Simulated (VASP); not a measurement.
A convergence study with VASP on BaO (rock salt): one setting is varied, all else stays as given below, so the limit is that of these other settings.

```xyz
2
Lattice="0.0000 2.7700 2.7700 2.7700 0.0000 2.7700 2.7700 2.7700 0.0000" Properties=species:S:1:pos:R:3 pbc="T T T"
Ba     0.0000     0.0000     0.0000
O      2.7700     2.7700     2.7700
```

The numbers are results of PBE GGA, VASP's PBE PAW potentials (set 64) (plane waves; VASP), not measurements. The tightest run used: 700 eV cut-off, 12×12×12 Γ-centred mesh, Gaussian smearing of 0.010 eV, potentials Ba_sv O.

The settings run are 4×4×4 mesh; 6×6×6 mesh; 8×8×8 mesh; 10×10×10 mesh; 12×12×12 mesh. From which on does the highest Γ mode (without LO–TO splitting, so the transverse optical mode; the longitudinal one lies far higher) stay within 1 cm⁻¹ of the tightest run?…

From 6×6×6 mesh on: it is off by 0.1 there and by no more than 1 in any finer run, while 4×4×4 mesh is off by 11.0.
```tsv
setting	mean ε∞	highest Γ mode (cm⁻¹)	irreducible k-points	difference judged (cm⁻¹)
4×4×4 mesh	4.50	106.5	8	11.0
6×6×6 mesh	4.31	117.4	16	0.1
8×8×8 mesh	4.29	117.6	29	0.0
10×10×10 mesh	4.29	117.5	47	0.0
12×12×12 mesh	4.29	117.5	72	0.0
```

Left out are rungs that failed or repeat a setting and relaxations that didn't move; long series are thinned to 24 rows.

The compound is BaO in the rock salt structure. The cell was not relaxed at this level.
